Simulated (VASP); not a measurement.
Level of theory: PBEsol GGA, VASP's PBE PAW potentials (set 64) (plane waves; VASP).

A VASP calculation is set up with these files.

**KPOINTS**
```
Automatic mesh
0
Gamma
6 6 5
0 0 0
```

INCAR:
```
SYSTEM = K2PtC2
PREC = Accurate; ENCUT = 520; LREAL = .FALSE.
LASPH = .TRUE.
EDIFF = 1E-7; NELM = 100; ALGO = Normal
LMAXMIX = 6
ISMEAR = -5
GGA = PS
ISIF = 2
LWAVE = .FALSE.; LCHARG = .TRUE.; LORBIT = 11
NEDOS = 601
LEFG = .TRUE.
```

File POSCAR:
```
K2PtC2
1
    5.0917263538     0.0000000000    -0.0000000000
   -2.5458631769     4.4095643975     0.0000000000
   -0.0000000000    -0.0000000000     5.2022945329
K Pt C
2 1 2
Direct
  0.3333330000   0.6666670000   0.7734546678
  0.6666670000   0.3333330000   0.2265453322
  0.0000000000   1.0000000000   0.5000000000
  0.0000000000   0.0000000000   0.8777059689
  0.0000000000   0.0000000000   0.1222940311
```

POTCAR, in this order: K_sv Pt C (PBE.64 set). Program: vasp_std.

Q: What does the run give for the energy per atom (σ→0)?

A: 
```json
{
  "energy per atom (σ→0)": "-5.735 eV/atom"
}
```

File OSZICAR:
```
...
DAV:  10    -0.286759019704E+02   -0.12262E-02   -0.10563E-02  1496   0.660E-01    0.136E-01
DAV:  11    -0.286768312135E+02   -0.92924E-03   -0.16577E-03  1412   0.266E-01    0.426E-02
DAV:  12    -0.286770223161E+02   -0.19110E-03   -0.31178E-04  1664   0.919E-02    0.167E-02
DAV:  13    -0.286770479321E+02   -0.25616E-04   -0.35389E-05  1558   0.375E-02    0.103E-02
DAV:  14    -0.286770510795E+02   -0.31474E-05   -0.74993E-06  1484   0.170E-02    0.214E-03
DAV:  15    -0.286770513922E+02   -0.31271E-06   -0.88498E-07  1636   0.553E-03    0.107E-03
DAV:  16    -0.286770514302E+02   -0.38039E-07   -0.10326E-07  1140   0.232E-03
   1 F= -.28677051E+02 E0= -.28677051E+02  d E =0.000000E+00
```

The structure comes from a computed database's K2PtC2 entry (P-3m1); how it stands against other phases isn't given here. It was relaxed first.
